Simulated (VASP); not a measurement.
# YP (zincblende type (invented)) (F-43m) in VASP: settings compared, part 2 of 2

VASP 6.6.1. The steps go on from the part before.

**4. Relaxation of cell and atoms, PBEsol**

Contents of INCAR:

```
ALGO = Normal ; EDIFF = 1E-7
EDIFFG = -0.001 ; ENCUT = 600
GGA = PS ; IBRION = 2
ISIF = 3 ; ISMEAR = 0
LASPH = T ; LCHARG = F
LREAL = F ; LWAVE = F
NELM = 80 ; NSW = 80
PREC = Accurate ; SIGMA = 0.01
```

Contents of KPOINTS:

```
k-points
0
Gamma
  8 8 8
```

Contents of POSCAR:

```
YP
1.0
    0.0000000000      3.1119688653      3.1119688653
    3.1119688653      0.0000000000      3.1119688653
    3.1119688653      3.1119688653      0.0000000000
Y P
1 1
Direct
    0.0000000000      0.0000000000      0.0000000000
    0.7500000000      0.7500000000      0.7500000000
```

Potentials or basis: VASP PAW PBE potentials, release 64 (Y_sv, P).

On the command line:

```sh
$ cat potpaw_PBE.64/Y_sv/POTCAR potpaw_PBE.64/P/POTCAR > POTCAR
$ mpirun -np 1 vasp_std > vasp.out
```

OUTCAR:

```text
EDIFF = 1E-7
   EDIFFG = -0.001
   ENCUT = 600
   GGA = PS
   IBRION = 2
   ISIF = 3
   ISMEAR = 0
   LASPH = T
   LREAL = F
   NELM = 80
   NSW = 80
   PREC = Accurate

 ion  position               nearest neighbor table
   1  0.000  0.000  0.000-   2 2.70   2 2.70   2 2.70   2 2.70
   2  0.750  0.750  0.750-   1 2.70   1 2.70   1 2.70   1 2.70

  LATTYP: Found a face centered cubic cell.
 ALAT       =     6.2239377306

  Lattice vectors:

 A1 = (   0.0000000000,   3.1119688653,   3.1119688653)
 A2 = (   3.1119688653,   0.0000000000,   3.1119688653)
 A3 = (   3.1119688653,   3.1119688653,   0.0000000000)

Analysis of symmetry for initial positions (statically):
=====================================================================
 Subroutine PRICEL returns:
 Original cell was already a primitive cell.

 Routine SETGRP: Setting up the symmetry group for a
 face centered cubic supercell.

 Subroutine GETGRP returns: Found 24 space group operations
 (whereof 24 operations were pure point group operations)
 out of a pool of 48 trial point group operations.

The static configuration has the point symmetry T_d .

Analysis of symmetry for dynamics (positions and initial velocities):
=====================================================================
 Subroutine PRICEL returns:
 Original cell was already a primitive cell.

 Routine SETGRP: Setting up the symmetry group for a
 face centered cubic supercell.

 Subroutine GETGRP returns: Found 24 space group operations
 (whereof 24 operations were pure point group operations)
 out of a pool of 48 trial point group operations.

The dynamic configuration has the point symmetry T_d .

 Subroutine INISYM returns: Found 24 space group operations
 (whereof 24 operations are pure point group operations),
 and found     1 'primitive' translations

----------------------------------------------------------------------------------------

                                     Primitive cell

  volume of cell :      60.2748
[... 114 lines left out ...]
   GGA     = PS    functional components
   LHFCALC =     F    Hartree Fock is set to
   AEXX    =    0.0000 exact exchange contribution
   IVDW    =     0    specifies the selected vdW correction
   LEPSILON=     F    determine dielectric tensor
   LRPA    =     F    only Hartree local field effects (RPA)
 conjugate gradient relaxation of ions
 non-spin polarized calculation
 Gauss-broadening in eV      SIGMA  =   0.01
  energy-cutoff  :      600.00
  volume of cell :       60.27
 maximum number of plane-waves:      2044
   NGX = 17   NGY = 17   NGZ = 17

 number of electron      15.9999999 magnetization

 Free energy of the ion-electron system (eV)
  ---------------------------------------------------
  ext. energy  EPLUGINS =         0.00000000
  ---------------------------------------------------
  free energy    TOTEN  =       -14.65928917 eV

  energy without entropy =      -14.65928917  energy(sigma->0) =      -14.65928917

 E-fermi :   1.5941     XC(G=0):  -8.7863

 val. band max:        1.5254508503   @ k =   0.5000   0.5000   0.0000
 cond. band min:       3.0385103891   @ k =   0.5000   0.5000   0.0000
 fundamental gap:      1.5130595388
 Fermi energy:         1.5941350351

 k-point     1 :       0.0000    0.0000    0.0000
  band No.  band energies     occupation
      1     -39.8966      2.00000
      2     -19.9053      2.00000
      3     -19.9053      2.00000
      4     -19.9053      2.00000
      5      -7.1162      2.00000
      6       0.6438      2.00000
      7       0.6438      2.00000
      8       0.6438      2.00000
      9       4.4491      0.00000
     10       4.9046      0.00000
     11       4.9046      0.00000
     12       8.5409      0.00000
[... 331 lines left out ...]
 k-point    24 :      -0.3750    0.2500    0.1250
  band No.  band energies     occupation
      1     -39.8908      2.00000
      2     -20.0021      2.00000
      3     -19.9459      2.00000
      4     -19.9280      2.00000
      5      -6.3106      2.00000
      6       0.0064      2.00000
      7       0.5777      2.00000
      8       1.1921      2.00000
      9       3.9409      0.00000
     10       4.9023      0.00000
     11       5.4269      0.00000
     12       7.1407      0.00000

 [... further k-points ...]
[... 5 lines left out ...]
  --------------------------------------------------------------------------------------
  -------------------------------------------------------------------------------------
  Total       -0.0012382     -0.0012382     -0.0012382      0.0000000      0.0000000      0.0000000
  in kB       -0.0329122     -0.0329122     -0.0329122      0.0000000      0.0000000      0.0000000
  external PRESSURE =      -0.0329122 kB  Pullay stress =       0.0000000 kB

 VOLUME and BASIS-vectors are now :
 -----------------------------------------------------------------------------
  energy-cutoff  :      600.00
  volume of cell :       60.27
      direct lattice vectors                 reciprocal lattice vectors
     0.000000000  3.111968865  3.111968865    -0.160669988  0.160669988  0.160669988
     3.111968865  0.000000000  3.111968865     0.160669988 -0.160669988  0.160669988
     3.111968865  3.111968865  0.000000000     0.160669988  0.160669988 -0.160669988

 POSITION                                       TOTAL-FORCE (eV/Angst)
 -----------------------------------------------------------------------------------
      0.00000      0.00000      0.00000        -0.000000     -0.000000     -0.000000
      4.66795      4.66795      4.66795         0.000000      0.000000      0.000000
 -----------------------------------------------------------------------------------
    total drift:                               -0.000000     -0.000000     -0.000000

  FREE ENERGIE OF THE ION-ELECTRON SYSTEM (eV)
  ---------------------------------------------------
  free  energy   TOTEN  =       -14.6592891712 eV

  energy  without entropy=      -14.6592891712  energy(sigma->0) =      -14.65928917

 reached required accuracy - stopping structural energy minimisation
```

Wall time 51 s (1 thread of Intel Xeon Platinum 8259CL at 2.50GHz (Skylake/Cascade Lake), shared host); peak memory 0.23 GiB.

Results:

```
Free energy             : -14.6593 eV
Pressure after relaxing : 0.0 GPa
Band gap on the k mesh  : 1.51 eV
```

Final structure:
```
Y P
1.0
     0.00000    3.11197    3.11197
     3.11197    0.00000    3.11197
     3.11197    3.11197    0.00000
Y P
1 1
Cartesian
  0.0000 0.0000 0.0000
  4.6680 4.6680 4.6680
```

Caveat: the relaxation stopped at its first step, so nothing moved; the PAW data sets were made with another functional, which shifts forces and pressure a little. A k mesh can miss the band edges.

**5. The runs side by side**

| task | level | cell | cutoff (eV) | gap on the mesh (eV) | pressure (GPa) |
| --- | --- | --- | --- | --- | --- |
| single point | PBEsol | as given | 520 | 1.51 | 0.0 |
| single point | r2SCAN | as given | 520 | 1.91 | 1.9 |
| relaxation of cell and atoms | PBEsol | relaxed | 600 | 1.51 | 0.0 |

Alike in all rows: potentials or basis VASP PAW PBE potentials, release 64 (Y_sv, P); no spin polarisation; k mesh 8 × 8 × 8; smearing gaussian 0.01 eV.

Caveats: the PAW data sets were made with another functional, which shifts forces and pressure a little; the relaxation stopped at its first step, so nothing moved (at least some runs).

Total energies depend on the potentials used, so only differences within one code and one set of settings carry meaning.
